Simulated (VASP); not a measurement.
These are RPBE GGA, VASP's PBE PAW potentials (set 64) (plane waves; VASP 6.6.1) values and carry that method's errors. For the first row: Run with 520 eV cut-off, 6×6×6 Γ-centred mesh, Gaussian smearing of 0.050 eV, potentials Mg Si.

```csv
system,energy (eV/atom)
Mg2Si (antifluorite),-2.7625
Mg atom,-0.0029
Si atom,-0.9306
```

Atoms are spin-polarised in a large box without symmetry, with the spin fixed by Hund's rule, and may not be in the lowest state of each functional; no zero-point energy is added.

Problem. What is the cohesive energy per atom of Mg$_{2}$Si?

Solution. The references average (2×(-0.0029) + 1×(-0.9306))/3 = -0.3121 eV, so the cohesive energy is -0.3121 − (-2.7625) = 2.450 eV/atom.
